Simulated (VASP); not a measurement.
Here is the system:

```yaml
crystal:
  lattice:
    - [1.77745, -3.07864, 0.00000]
    - [1.77745, 3.07864, 0.00000]
    - [0.00000, 0.00000, 6.31682]
  atoms:
    - { symbol: Ti, position: [0.00000, 0.00000, 0.00000] }
    - { symbol: Se, position: [0.33333, 0.66667, 0.24120] }
    - { symbol: Se, position: [0.66667, 0.33333, 0.75880] }
```

Computed with r2SCAN meta-GGA, VASP's PBE PAW potentials (set 64) (plane waves; VASP). Settings: 520 eV cut-off, 9×9×5 Γ-centred mesh, first-order Methfessel-Paxton smearing of 0.10 eV, potentials Ti_sv Se.

Q: Predict the energy per atom (σ→0), band gap (on the k-mesh) with the smallest direct gap where there is one.

A: 
- band gap (on the k-mesh): none (metal, semimetal or under 0.01 eV)
- energy per atom (σ→0): -1463.1 kJ/mol-atom

The compound is TiSe2 in the 1T layered structure. It was relaxed first, which changed the volume by +6 %. The start is the result of an earlier pass.
